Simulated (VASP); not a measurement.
These are r2SCAN meta-GGA, VASP's PBE PAW potentials (set 64) (plane waves; VASP) values and carry that method's errors.

Input for VASP

**POSCAR**
```
NaTlO
1
    3.4834573553    -0.0000000000    -0.0000000000
   -1.7417286777     3.0167623062     0.0000000000
    0.0000000000     0.0000000000    11.4056122961
Na Tl O
2 2 2
Direct
  0.6666670000   0.3333330000   0.8935764108
  0.3333330000   0.6666670000   0.3935764108
  0.3333330000   0.6666670000   0.1158175934
  0.6666670000   0.3333330000   0.6158175934
  0.0000000000   0.0000000000   0.9906159958
  0.0000000000   0.0000000000   0.4906159958
```

### INCAR
```
! general
SYSTEM  = NaTlO
PREC    = Accurate
ENCUT   = 520
LREAL   = F
LASPH   = T
NBANDS  = 93

! electronic loop
EDIFF   = 1E-7
NELM    = 100
ALGO    = Normal
LMAXMIX = 4
LMIXTAU = T

! smearing
ISMEAR  = 0
SIGMA   = 0.01

! functional
METAGGA = R2SCAN

! output
LWAVE   = F
LCHARG  = F
NEDOS   = 1001

! other
LOPTICS = T
LPEAD   = T
CSHIFT  = 0.1
```

KPOINTS:
```
Automatic mesh
0
Gamma
13 13 4
0 0 0
```

POTCAR, in this order: Na_pv Tl_d O (PBE.64 set). Program: vasp_std.

The dielectric response may not be converged in the k-mesh; for small gaps it tends to come out too large.

Problem. Estimate the energy per atom (σ→0).

Solution. 
| Property | Result |
|---|---|
| energy per atom (σ→0) | -21.987 eV/atom |

### OSZICAR
```
...
DAV:  23    -0.131920909331E+03    0.97315E-06   -0.21637E-07 11912   0.155E-03    0.490E-04
DAV:  24    -0.131920909524E+03   -0.19318E-06   -0.33017E-08 11470   0.619E-04    0.282E-04
DAV:  25    -0.131920909075E+03    0.44978E-06   -0.11911E-08 10925   0.358E-04    0.191E-04
DAV:  26    -0.131920909746E+03   -0.67087E-06   -0.67261E-09 10773   0.248E-04    0.838E-05
DAV:  27    -0.131920909414E+03    0.33114E-06   -0.15260E-09  6812   0.140E-04    0.486E-05
DAV:  28    -0.131920909390E+03    0.24736E-07   -0.16518E-09  6791   0.145E-04
   1 F= -.13192091E+03 E0= -.13192091E+03  d E =-.232375E-42
 imaginary and real dielectric function
```

The structure comes from a computed database's NaTlO entry (P6_3mc); how it stands against other phases isn't given here. It was relaxed first.
